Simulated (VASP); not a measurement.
Consider the following.

```
CELL_PARAMETERS angstrom
      5.86541     0.00000     0.00000
      0.00000     5.86541     0.00000
      0.00000     0.00000    20.41794
ATOMIC_POSITIONS crystal
  Ag 0.25000 0.25000 0.34847
  Ag 0.75000 0.25000 0.34847
  Ag 0.25000 0.75000 0.34847
  Ag 0.75000 0.75000 0.34847
  Ag 0.00000 0.00000 0.44845
  Ag 0.50000 0.00000 0.44845
  Ag 0.00000 0.50000 0.44845
  Ag 0.50000 0.50000 0.44845
  Ag 0.25000 0.25000 0.55155
  Ag 0.75000 0.25000 0.55155
  Ag 0.25000 0.75000 0.55155
  Ag 0.75000 0.75000 0.55155
  Ag 0.00000 0.00000 0.65153
  Ag 0.50000 0.00000 0.65153
  Ag 0.00000 0.50000 0.65153
  Ag 0.50000 0.50000 0.65153
```

Calculation: PBE GGA, VASP's PBE PAW potentials (set 64) (plane waves; VASP). Settings: PREC = Normal, 400 eV cut-off, 5×5×1 Γ-centred mesh, first-order Methfessel-Paxton smearing of 0.10 eV, potentials Ag.

### Question
Predict the energy per atom (σ→0), band gap (on the k-mesh) with the smallest direct gap where there is one.

### Answer

```
Property                                                    Result
------------------------  ----------------------------------------
band gap (on the k-mesh)  none (metal, semimetal or under 0.01 eV)
energy per atom (σ→0)                               -2499 meV/atom
```

The cell is a thin slab with vacuum, built from Ag (fcc): (100) face.
